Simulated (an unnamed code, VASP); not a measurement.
**TePd: VASP beside the unnamed code**

File INCAR:

```
SYSTEM = TePd
PREC = Accurate
ENCUT = 520
EDIFF = 1E-6
ISMEAR = -1
SIGMA = 0.08
LREAL = .False.
LASPH = .True.
NELM = 100
ALGO = Normal
ISIF = 2
LWAVE = .False.
LCHARG = .True.
GGA = CA
LELF = .True.
LVHAR = .True.
NBANDS = 15
```

The input KPOINTS:

```
regular mesh
0
Gamma
  11 11 11
  0 0 0
```

Contents of POSCAR:

```
TePd
1.0
    0.0000000000      3.0253959600      3.0253959600
    3.0253959600      0.0000000000      3.0253959600
    3.0253959600      3.0253959600      0.0000000000
Pd Te
1 1
Direct
    0.0000000000      0.0000000000      0.0000000000
    0.2500000000      0.2500000000      0.2500000000
```

Input for the unnamed code:

```yaml
crystal:
  lattice:
    - [0.0, 3.02539596, 3.02539596]
    - [3.02539596, 0.0, 3.02539596]
    - [3.02539596, 3.02539596, 0.0]
  atoms:
    - { symbol: Pd, position: [0.0, 0.0, 0.0] }
    - { symbol: Te, position: [0.25, 0.25, 0.25] }
kpoints:
  mp_grid: { grid: [11, 11, 11] }
  band_path:
    path:
      - [0.0, 0.0, 0.0]
      - [-0.5, -0.5, 0.0]
      - [-0.375, -0.375, 0.25]
      - [-0.375, 0.0, 0.375]
      - [0.0, 0.0, 0.0]
      - [0.0, 0.0, 0.5]
      - [-0.5, -0.25, 0.25]
      - [-0.5, -0.5, 0.0]
    npoints: 5
scf:
  occupations: { method: fermi_dirac, width: 0.08 }
hamiltonian:
  xc: lda
  pseudopotentials: { kind: all_electron, lapw: { basis_error: 0.00025 } }
output:
  forces: true
  stress: true
  eigenvalues: true
```

Alike in both runs: task single point; functional LDA; k mesh 11 × 11 × 11; occupations fermi-dirac, width 0.08 eV; no spin polarisation.

|  | VASP | unnamed code |
| --- | --- | --- |
| version | VASP 6.6.1 | unnamed code |
| potentials or method | VASP PAW LDA potentials, release 64 (Pd, Te) | all-electron LAPW, scalar-relativistic |
| plane-wave cutoff (eV) | 520 | see its input |

|  | VASP | unnamed code | unnamed code less VASP |
| --- | --- | --- | --- |
| pressure (GPa) | -5.6 | -5.6 | +0.01 |

The unnamed code ran all-electron here, so the differences hold the error of VASP's frozen core and of both bases.

Spin-orbit coupling is left out, which matters for the levels of Te.

Cost of the runs:

|  | VASP | unnamed code |
| --- | --- | --- |
| wall time | not given | 78 s |
| run on | 1 core | 1 thread |
| processor | Intel Xeon 6975P-C (Granite Rapids) | not recorded |
| launch command | `mpirun -np 1 vasp_std > vasp.out` | `dft run input.yaml --threads 1 --pin off --max-ram 2048MiB --backend cpu --events-out ev --progress --plain --runs-dir out` |

Each time is that of a single run on a host shared with other jobs, which can slow it. A run may also have computed things that aren't shown. The unnamed code was a development build.
